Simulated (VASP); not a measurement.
All values below come from PBE GGA, VASP's PBE PAW potentials (set 64) (plane waves; VASP 6.6.1).

The input files of a VASP run:

KPOINTS:
```
Automatic mesh
0
Gamma
5 6 1
0 0 0
```

**INCAR**
```
! general
SYSTEM =Mo16S
PREC   =Normal
ENCUT  =400
LREAL  =.False.
LASPH  =.True.

! electronic loop
EDIFF  =1E-6
NELM   =100
NELMIN =4
ALGO   =Normal
LMAXMIX=4

! smearing
ISMEAR =1
SIGMA  =0.1

! functional
GGA    =PE

! output
LWAVE  =.False.
LCHARG =.False.
LORBIT =11
LVHAR  =.True.

! other
LDIPOL =.True.
IDIPOL =3
DIPOL  =0.5 0.5 0.5
```

**POSCAR**
```
Mo16S
1.0
  6.3028336772   0.0000000000   0.0000000000
  3.1514168386   4.4567767125   0.0000000000
  0.0000000000   0.0000000000  20.6914616290
Mo S
16 1
direct
  0.7527303180   0.4982093361   0.3422700094
  0.2504113908   0.4996015449   0.3425319772
  0.7495886092   0.0003984551   0.3425319772
  0.2472696820   0.0017906639   0.3422700094
  0.9993895770   0.0005389435   0.4452746132
  0.5009528261   0.9987363335   0.4454064505
  0.0006104230   0.4994610565   0.4452746132
  0.4990471739   0.5012636665   0.4454064505
  0.7522648783   0.4954157632   0.5547136935
  0.2499118225   0.5040141519   0.5537188081
  0.7500881775   0.9959858481   0.5537188081
  0.2477351217   0.0045842368   0.5547136935
  0.0070601076   0.9821825619   0.6613787529
  0.4965092712   0.9955298507   0.6567239448
  0.9929398924   0.5178174381   0.6613787529
  0.5034907288   0.5044701493   0.6567239448
  0.0000000000   0.2500000000   0.7514295009
```

POTCAR, in this order: Mo S (PBE.64 set). Program: vasp_std. Read from the step before: WAVECAR.

The run wrote:

**OSZICAR**
```
       N       E                     dE             d eps       ncg     rms          rms(c)
DAV:   1    -0.171866646485E+03   -0.17187E+03   -0.82450E-03  3744   0.280E-01    0.183E-01
DAV:   2    -0.172039448178E+03   -0.17280E+00   -0.92657E-01  3744   0.305E+00    0.186E+00
DAV:   3    -0.171863306182E+03    0.17614E+00   -0.71654E-01  3896   0.279E+00    0.153E-01
DAV:   4    -0.171864766401E+03   -0.14602E-02   -0.24569E-02  3120   0.361E-01    0.261E-02
DAV:   5    -0.171864931981E+03   -0.16558E-03   -0.19143E-03  2952   0.113E-01    0.202E-02
DAV:   6    -0.171864937952E+03   -0.59717E-05   -0.21211E-04  2832   0.394E-02    0.160E-02
DAV:   7    -0.171864937403E+03    0.54888E-06   -0.31222E-05  2984   0.132E-02    0.115E-02
DAV:   8    -0.171864935206E+03    0.21974E-05   -0.74133E-06  2072   0.793E-03    0.750E-03
DAV:   9    -0.171864934278E+03    0.92793E-06   -0.53058E-06  2192   0.742E-03
   1 F= -.17186493E+03 E0= -.17186719E+03  d E =0.677872E-02
```

File OUTCAR:
```
------------------------ aborting loop because EDIFF is reached ----------------------------------------
  FORCE on cell =-STRESS in cart. coord.  units (eV):
  Direction    XX          YY          ZZ          XY          YZ          ZX
  --------------------------------------------------------------------------------------
  Total      -12.5822597     -8.3233249     -0.5468360      1.3182865      0.0000000      0.0000000
  in kB      -34.6833737    -22.9434931     -1.5073696      3.6338960      0.0000000      0.0000000
  external PRESSURE =     -19.7114121 kB  Pullay stress =       0.0000000 kB
  volume of cell :      581.23
      direct lattice vectors                 reciprocal lattice vectors
     6.302833677  0.000000000  0.000000000     0.158658796 -0.112188703  0.000000000
     3.151416839  4.456776712  0.000000000     0.000000000  0.224377406  0.000000000
     0.000000000  0.000000000 20.691461629     0.000000000  0.000000000  0.048329114
 POSITION                                       TOTAL-FORCE (eV/Angst)
 -----------------------------------------------------------------------------------
      6.31440      2.22041      7.08207        -0.000768      0.000523      0.022280
      3.15275      2.22661      7.08749        -0.000812     -0.009849      0.021704
      4.72579      0.00178      7.08749         0.000812      0.009849      0.021704
      1.56414      0.00798      7.08207         0.000768     -0.000523      0.022280
      6.30068      0.00240      9.21338         0.006968      0.018520     -0.002980
      6.30486      4.45114      9.21611         0.001937      0.015483     -0.018486
      1.57786      2.22599      9.21338        -0.006968     -0.018520     -0.002980
      4.72510      2.23402      9.21611        -0.001937     -0.015483     -0.018486
      6.30266      2.20796     11.47784         0.006953      0.009441     -0.008613
      3.16351      2.24628     11.45725        -0.004296      0.011743      0.011536
      7.86645      4.43889     11.45725         0.004296     -0.011743      0.011536
      1.57588      0.02043     11.47784        -0.006953     -0.009441     -0.008613
      3.13977      4.37737     13.68489        -0.007437     -0.004787     -0.046007
      6.26674      4.43685     13.58858         0.010765     -0.004159      0.024509
      7.89019      2.30780     13.68489         0.007437      0.004787     -0.046007
      4.76321      2.24831     13.58858        -0.010765      0.004159      0.024509
      0.78785      1.11419     15.54817        -0.000000      0.000000     -0.007887
 -----------------------------------------------------------------------------------
    total drift:                                0.000000      0.000000     -0.002244
  FREE ENERGIE OF THE ION-ELECTRON SYSTEM (eV)
  ---------------------------------------------------
  free  energy   TOTEN  =      -171.8649342781 eV

  energy  without entropy=     -171.8717130016  energy(sigma->0) =     -171.86719385

 total charge

# of ion       s       p       d       tot
------------------------------------------
    1        0.513   0.409   4.290   5.212
    2        0.513   0.411   4.293   5.218
    3        0.513   0.411   4.293   5.218
    4        0.513   0.409   4.290   5.212
    5        0.528   0.562   4.341   5.432
    6        0.528   0.561   4.339   5.429
    7        0.528   0.562   4.341   5.432
    8        0.528   0.561   4.339   5.429
    9        0.523   0.555   4.330   5.408
   10        0.525   0.558   4.323   5.406
   11        0.525   0.558   4.323   5.406
   12        0.523   0.555   4.330   5.408
   13        0.507   0.500   4.344   5.351
   14        0.498   0.411   4.310   5.219
   15        0.507   0.500   4.344   5.351
   16        0.498   0.411   4.310   5.219
   17        1.361   2.308   0.000   3.669
--------------------------------------------------
tot          9.634  10.243  69.141  89.018
```
(Selected blocks of OUTCAR.)

This is a single-point run: the electronic loop converged and the atoms were not moved. Forces of up to about 0.05 eV/Å remain, so the geometry is not tightly relaxed.

The cell is a thin slab with vacuum, built from Mo (bcc): (110) face, S adsorbed at the short-bridge site, which need not be the most stable one.
